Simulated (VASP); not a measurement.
VASP runs on AlN (space group P6_3mc) share one base input (PBE GGA, plane waves, VASP's PBE PAW potentials (set 64)) and change the settings named in each case.

### POSCAR
```
AlN
1
    3.0796440000     0.0000000000     0.0000000000
   -1.5398230000     2.6670500000     0.0000000000
    0.0000000000     0.0000000000    10.0819670000
Al N
4 4
Direct
  0.0000000000   0.0000000000   0.0000000000
  0.0000000000   0.0000000000   0.5000000000
  0.6666670000   0.3333330000   0.7501800000
  0.3333330000   0.6666670000   0.2501800000
  0.0000000000   0.0000000000   0.8121600000
  0.0000000000   0.0000000000   0.3121600000
  0.6666670000   0.3333330000   0.5632900000
  0.3333330000   0.6666670000   0.0632900000
```

KPOINTS:
```
Automatic mesh
0
Gamma
6 6 2
0 0 0
```

INCAR:
```
SYSTEM = AlN
PREC = Accurate
ENCUT = 400
EDIFF = 1E-6
NELM = 100
ALGO = Normal
LREAL = .FALSE.
LASPH = .TRUE.
ISMEAR = 1
SIGMA = 0.1
GGA = PE
LWAVE = .FALSE.
LCHARG = .FALSE.
ISIF = 2
```

POTCAR, in this order: Al N (PBE.64 set). Program: vasp_std.

```tsv
change	E(σ→0) (eV/atom)	pressure (GPa)	−TS (eV)
base run	-7.4260	2.23	0.0016
EDIFF = 1E-09, ENCUT = 560, KPOINTS 9×9×3 Γ-centred mesh	-7.4272	[?]	0.0011
KPOINTS 4×4×4 Γ-centred mesh	-7.4171	[?]	0.0012
ENCUT = 280, ISMEAR = 0, SIGMA = 0.2, KPOINTS 4×4×4 Γ-centred mesh shifted by (0.5, 0.5, 0.5)	-7.3950	-21.58	0.0000
ENCUT = 200, ISMEAR = 0, SIGMA = 0.5, KPOINTS 8×8×8 Γ-centred mesh shifted by (0.5, 0.5, 0.5)	-7.5230	-67.07	0.0000
ENCUT = 280, KPOINTS 8×8×8 Γ-centred mesh	-7.3923	-21.57	0.0012
ENCUT = 240, GGA removed, KPOINTS 6×6×6 Γ-centred mesh, POTCAR Al N (LDA.64 set)	-8.1508	-53.67	0.0016
AEXX = 0.2, AGGAC = 0.81, AGGAX = 0.72, ALDAC = 0.19, GGA = B3, HFRCUT = -1, ISYM = 3, LHFCALC = .TRUE., PRECFOCK = Fast, KPOINTS 2×2×2 Γ-centred mesh	-8.6841	-41.38	0.0008
AEXX = 0.25, HFSCREEN = 0.2, ISYM = 3, LHFCALC = .TRUE., PRECFOCK = Fast, KPOINTS 2×2×2 Γ-centred mesh	-8.4241	-1.45	0.0008
```

Problem. Fill in the missing entries.

Solution. 
- KPOINTS 4×4×4 Γ-centred mesh, pressure (GPa): 2.19
- EDIFF = 1E-09, ENCUT = 560, KPOINTS 9×9×3 Γ-centred mesh, pressure (GPa): 5.77

Energies of different potentials or functionals have different zeros.  At 400 eV the pressure can carry a Pulay error, and the large negative pressures at 200 to 280 eV are mostly that error. The PBE energy at 200 eV lies below the one at 560 eV only because the cutoff is far too low for these potentials; it doesn't mean a better converged or more stable state. The B3LYP run's -41.38 GPa comes from full-range exchange with a truncated Coulomb kernel on a coarse 2×2×2 mesh and shouldn't be read as the functional's own pressure. AlN has a wide gap, so the small −TS values under ISMEAR = 1 are artefacts of the smearing, not a physical entropy.

Left out are runs that ran out of time, are held back, or changed the cell or the kind of run, fixed moments of cells without a moment, rows past the twelfth, gaps on odd meshes, pressures of charged cells and columns that move by less than the noise.

The structure was generated: AlN was put into an ordered model structure, which need not be its known phase. The cell was not relaxed at this level, its lattice was scaled by up to 2.5 %.
